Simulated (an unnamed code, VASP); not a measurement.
# Cross-check of Te2Pd between VASP and the unnamed code, part 2 of 2

One calculation is typed for both programs; each brings its own data sets. How far apart do they land? The cell is taken from a series of runs on this material, whose earlier steps may have relaxed, scaled, displaced or heated it; both programs get it as it stands.

VASP 6.6.1 and the unnamed code.

So far: The structure; VASP: zone-centre phonons, PBEsol.

### Step 3. The unnamed code: zone-centre phonons, PBEsol

Level of this step: the unnamed code beside VASP: Kohn-Sham DFT, plane waves, PBEsol (unnamed code).

The unnamed code runs on its PAW soft_1 files.

The same cell, functional and mesh now go to the unnamed code, which takes its cutoff from its data sets.

input.yaml reads:

```yaml
crystal:
  lattice:
    - [3.964364127, 0.0, 0.0]
    - [-1.9821820635, 3.5019048447, 0.0]
    - [0.0, 0.0, 30.424]
  atoms:
    - { symbol: Pd, position: [0.0, 0.0, 0.328687878] }
    - { symbol: Te, position: [0.3312021414, 0.6624042828, 0.3728412709] }
    - { symbol: Te, position: [0.6687978586, 0.3375957172, 0.2845344851] }
  periodic: [true, true, false]
kpoints:
  mp_grid: { grid: [12, 12, 1] }
hamiltonian:
  xc: pbesol
  pseudopotentials: { kind: paw, paw: { folder: soft_1 }, xc_functional: pbe }
scf:
  occupations: { method: fixed }
output:
  eigenvalues: true
phonons:
  method: dfpt
```

Command:

```console
> dft run input.yaml --threads 4 --pin off --max-ram 16384MiB --backend cpu --events-out ev --progress --plain --runs-dir out
```

Numbers of over 12 decimals in the logs are rounded to 6 here.

Output:

```text
Warning: crystal.symmetry: narrowed to the stabiliser of the run's FFT grids — unitary ops 4 → 2. A phonons.method: dfpt run fills in the rows of the dynamical matrix that it does not solve by its symmetry operations, which is exact only for operations that map its FFT grids onto themselves: filled in by any other, the frequencies could depend on the order in which like atoms are typed, or, by more than the grids' own error, on where the crystal sits among the grids' points. Excluded: 2 operations. The run can therefore solve more perturbations, solve them on more k-points, or both, and cost more. [rest of the remark cut]
Engine: dft, x86_64-unknown-linux-gnu
Pseudopotentials: kind: paw
Pseudopotential: Pd, paw, valence charge 18, recommended cutoff 420 eV (normal), soft_1/Pd.paw
Pseudopotential: Te, paw, valence charge 16, recommended cutoff 420 eV (normal), soft_1/Te.paw
Functional definition: PBEsol
  exchange = pbesol_x
  correlation = pbesol_c
Crystal: 3 atoms, lattice volume = 422.371 Å³
Basis set: ecut = 420 eV, 8309 PW (Γ), exchange–correlation on 54×54×432 points (8 copies of the dense FFT grid, shifted against one another)
Bands: 30, of which v1, the nominal top of the filled ones, is band 25 counted from 1 (24 counted from 0)
Symmetry: 4 space group operations
k-points: 43 of 144 (irreducible under 2 space group operations, time reversal used)
Non-local potential: Pd, projectors of the file, l = 0: 2, l = 1: 2, l = 2: 2, l = 3: 1
Non-local potential: Te, projectors of the file, l = 0: 2, l = 1: 2, l = 2: 2, l = 3: 1
PAW form: soft (Blöchl's): semilocal exchange-correlation on the pseudo side does not see the compensation charge
PAW frozen core: Pd, regenerated for the run's functional, and the local potential with it (the file was generated under x = pbe(κ = 0.804, μ = 0.219515), c = pbe(β = 0.066725))
PAW frozen core: Te, regenerated for the run's functional, and the local potential with it (the file was generated under x = pbe(κ = 0.804, μ = 0.219515), c = pbe(β = 0.066725))
PAW one-centre angular grid: Pd, 590 points (default); XC on 64 Gauss nodes
PAW one-centre angular grid: Te, 590 points (default); XC on 64 Gauss nodes
Initial density: superposition of atomic densities (neutral atoms: chi_scale 0, normalization atom)
Initial wavefunctions: pseudopotential atomic-orbital guess
Functional: x = pbesol(κ = 0.804, μ = 0.123457), c = pbesol(β = 0.046)
SCF iter   1: F=—  HF=-20714.158450 eV  |F-HF|=—  |Δ(HF+E_count)|=         —  Δρ=6.40e-2  dr2=2.61e1  ethr=3.10e-3  ⟨swp⟩=6.7  Hψ=6212  notcnv=0  defer=129
preconditioner: auto → Resta (q_TF=auto, 1.912 Å⁻¹)  ε∞=2.1  [insulator: Δε(μ)=1.171 eV  Ē_g=7.974 eV  n_scr=52 (ndim 8)  ℏωp=8.5 eV  f_vac=0.775  ε∞_Penn≈2.1  vacuum switching on, ρ_ref=4.6e-3 e/Å³]
SCF iter   2: F=—  HF=-20716.595580 eV  |F-HF|=—  |Δ(HF+E_count)|=    2.44e0  Δρ=6.62e-2  dr2=2.79e1  ethr=3.10e-3  ⟨swp⟩=5.7  Hψ=5074  notcnv=0  defer=129
SCF iter   3: F=—  HF=-20710.700902 eV  |F-HF|=—  |Δ(HF+E_count)|=    5.89e0  Δρ=1.22e-2  dr2=9.95e-1  ethr=3.10e-3  ⟨swp⟩=4.2  Hψ=3780  notcnv=0  defer=129
SCF iter   4: F=—  HF=-20710.609870 eV  |F-HF|=—  |Δ(HF+E_count)|=   9.10e-2  Δρ=9.41e-3  dr2=5.69e-1  ethr=1.99e-3  ⟨swp⟩=3.9  Hψ=2704  notcnv=0  defer=129
SCF iter   5: F=—  HF=-20710.544647 eV  |F-HF|=—  |Δ(HF+E_count)|=   6.52e-2  Δρ=3.54e-3  dr2=8.45e-2  ethr=1.14e-3  ⟨swp⟩=2.0  Hψ=2054  notcnv=0  defer=127
SCF iter   6: F=—  HF=-20710.531279 eV  |F-HF|=—  |Δ(HF+E_count)|=   1.34e-2  Δρ=1.65e-3  dr2=2.01e-2  ethr=1.69e-4  ⟨swp⟩=2.0  Hψ=1800  notcnv=0  defer=129
SCF iter   7: F=—  HF=-20710.528594 eV  |F-HF|=—  |Δ(HF+E_count)|=   2.68e-3  Δρ=3.95e-4  dr2=1.34e-3  ethr=4.02e-5  ⟨swp⟩=2.8  Hψ=1858  notcnv=0  defer=129
SCF iter   8: F=—  HF=-20710.528270 eV  |F-HF|=—  |Δ(HF+E_count)|=   3.23e-4  Δρ=2.02e-4  dr2=2.84e-4  ethr=2.69e-6  ⟨swp⟩=2.6  Hψ=2037  notcnv=0  defer=129
SCF iter   9: F=—  HF=-20710.528222 eV  |F-HF|=—  |Δ(HF+E_count)|=   4.80e-5  Δρ=3.47e-5  dr2=7.28e-6  ethr=5.68e-7  ⟨swp⟩=2.7  Hψ=2154  notcnv=0  defer=129
SCF iter  10: F=—  HF=-20710.528223 eV  |F-HF|=—  |Δ(HF+E_count)|=   8.37e-7  Δρ=1.10e-5  dr2=6.92e-7  ethr=1.46e-8  ⟨swp⟩=3.0  Hψ=2756  notcnv=0  defer=128
SCF iter  11: F=—  HF=-20710.528300 eV  |F-HF|=—  |Δ(HF+E_count)|=   7.69e-5  Δρ=1.32e-6  dr2=1.62e-8  ethr=1.38e-9  ⟨swp⟩=3.7  Hψ=2831  notcnv=0  defer=128
SCF iter  12: F=—  HF=-20710.528300 eV  |F-HF|=—  |Δ(HF+E_count)|=   2.90e-9  Δρ=5.47e-7  dr2=2.48e-9  ethr=3.23e-11  ⟨swp⟩=3.4  Hψ=2723  notcnv=0  defer=128
SCF iter  13: F=—  HF=-20710.528300 eV  |F-HF|=—  |Δ(HF+E_count)|=  1.67e-10  Δρ=1.59e-7  dr2=2.30e-10  ethr=4.95e-12  ⟨swp⟩=3.6  Hψ=2596  notcnv=0  defer=128
SCF iter  14: F=-20710.528300 eV  HF=-20710.528300 eV  |F-HF|=2.91e-11  |Δ(HF+E_count)|=  9.46e-11  Δρ=6.21e-8  dr2=2.04e-11  ethr=1.00e-12  ⟨swp⟩=32.4  Hψ=14625  notcnv=0
SCF 1 converged in 14 iterations: F = -20710.528300 eV  dr2 = 2.04e-11
  greatest PAW one-centre occupation: 0.999 electrons in one spin orbital (limit 2), on the Pd atom at site 0 (counted from 0), in its partial waves of l = 0
DFPT response loops at Γ: preconditioner auto → none (the input reference at scf.mixing.eps_inf says where Resta's filter doesn't serve); β = 0.50; Broyden in place of MSR1
SCF converged after 14 iterations
Free energy (F): -20710.528300 eV
Harris-Foulkes:  -20710.528300 eV  (|F-HF|=2.91e-11)
Internal energy: -20710.528300 eV  (E = F + TS)
E sigma→0 (E₀):  -20710.528300 eV
Fermi energy:    -4.600105 eV
--- Per-component energies (eV) ---
  E_band       = -1554.562393
  E_kinetic    = 792.781969
  E_local      = -107368.300582  (includes V_loc(G=0)·N_el)
  E_nonlocal   = 507.173621
  E_hartree    = 53054.419770
  E_xc         = -380.945957
  E_vxc        = -378.785083  (∫ρ·V_xc dr)
  E_paw        = -12930.714459  (= ΣΔE_a)
  E_vpaw       = -1216.272729  (= ΣTr[D̂ρ^β])
  E_aug_tail   = 0.000385  (compensation charges beyond the density's cutoff)
  E_ewald      = 45614.004805
  E_core_change = 1.052148  (= ΣΔE_core)
  E_smearing   = -0.000000  (= −TS)
  E_closure    = -0.000000  (closes the sum)
  Σ components = -20710.528300   (vs F -20710.528300, Δ=0.00e0)
--- Band table (eV; the first three rows and the last of 43) ---
  k-point 0: bands = [... 21 lower, -6.6198, -5.3270, -4.7629, -4.6001, -2.9416, -2.9228, -0.6921 (-0.6925°), -0.6885, ... 1 higher]
  k-point 1: bands = [... 21 lower, -6.7025, -5.2834, -5.0389, -4.7113, -3.3748, -2.9779, -0.5368 (-0.5382°), -0.4437, ... 1 higher]
  k-point 2: bands = [... 21 lower, -6.9764, -5.7995, -5.0444, -4.9136, -4.1657, -3.0567, -0.2484 (-0.2500°), -0.1440, ... 1 higher]
  k-point 42: bands = [... 21 lower, -7.8380, -7.2280, -6.8971, -5.8595, -4.3194, -3.5413, 0.5085 (0.5085°), 0.7303, ... 1 higher]
  ° read free of the cell's end (the report's vacuum.weakly_bound_levels)
--- Phonons (Γ-DFPT): 9 representative perturbations + reference, on 43 of 144 k-points (Σ response iterations 37) ---
  ASR residual: 1.821e-4 → 0.000e0 eV/Å²; symmetrization residual: 6.022e-5 eV/Å²
  The last average, over the group as it would stand without the narrowing to the FFT grids, took up to 1.044e-5 eV/Å² of the zone centre's force constants
  ASR residual per site (eV/Å²): 1.82e-4 5.13e-5 4.87e-5
  Γ frequencies (cm⁻¹): 0.00 0.00 0.00 119.96 121.74 140.47 193.77 196.58 201.85
  non-analytic LO–TO correction: not included (Born effective charges unavailable; polar crystals: no LO–TO splitting at Γ)
```

Elapsed: 55 s, on 4 threads of AMD EPYC 9R45 (Zen 5), shared host; peak memory 2 GiB.

### Step 4. Comparison

Known differences besides the potentials themselves: fixed occupations in the unnamed code, narrow Gaussian smearing in VASP; the unnamed code cuts the interaction across the vacuum, VASP repeats the sheet without a dipole correction; the data sets hold 50 valence electrons in the unnamed code (on its PAW soft_1 files) and 22 in VASP; the cutoff is 420 eV in the unnamed code and 500 eV in VASP; the unnamed code makes its cores anew for this functional, VASP keeps those of its PBE data sets. Total energies have different zeros and are not compared.

The two programs side by side:

| quantity | unnamed code | VASP | difference |
| --- | --- | --- | --- |
| optical mode 1 (cm⁻¹) | 120.0 | 119.8 | +0.12 % |
| optical mode 2 (cm⁻¹) | 121.7 | 121.6 | +0.10 % |
| optical mode 3 (cm⁻¹) | 140.5 | 140.7 | -0.19 % |
| optical mode 4 (cm⁻¹) | 193.8 | 193.7 | +0.03 % |
| optical mode 5 (cm⁻¹) | 196.6 | 196.3 | +0.15 % |
| optical mode 6 (cm⁻¹) | 201.8 | 201.8 | +0.04 % |

Modes are paired by rising frequency, not by their patterns, so a pair may set unlike modes beside each other; they are those without the splitting of longitudinal modes. Where the cell holds vacuum, a pressure given here is an average over it and none of the material.

### Step 5. Results

```yaml
r_m_s_difference_of_the_optical_zone_centre_modes_each_program_s_sorted_by_frequency_zone_centre_phonons_pbesol: 0.18 cm⁻¹
```

In words: The r.m.s. difference of the optical zone-centre modes, each program's sorted by frequency is 0.18 cm⁻¹ (zone-centre phonons, PBEsol). The data sets hold unlike numbers of valence electrons (50 in the unnamed code and 22 in VASP), so part of the differences may come from the potentials. How closely two codes agree says nothing of how well the functional describes the real material.

[Lines on the potential files, build, host, timing and source positions are cut from VASP's logs without a mark.]

[Logs are printed without paths, hosts, clocks, repeated set-up lines and the standing remarks that a program may print on its own settings, such as how far it seeks lower states.]

[Hosts, paths, dates, database ids (printed as entryN), source tags and the programs' standing remarks are cut or masked in the printed files.]

[VASP runs that did not converge can be left out without a line of their own.]
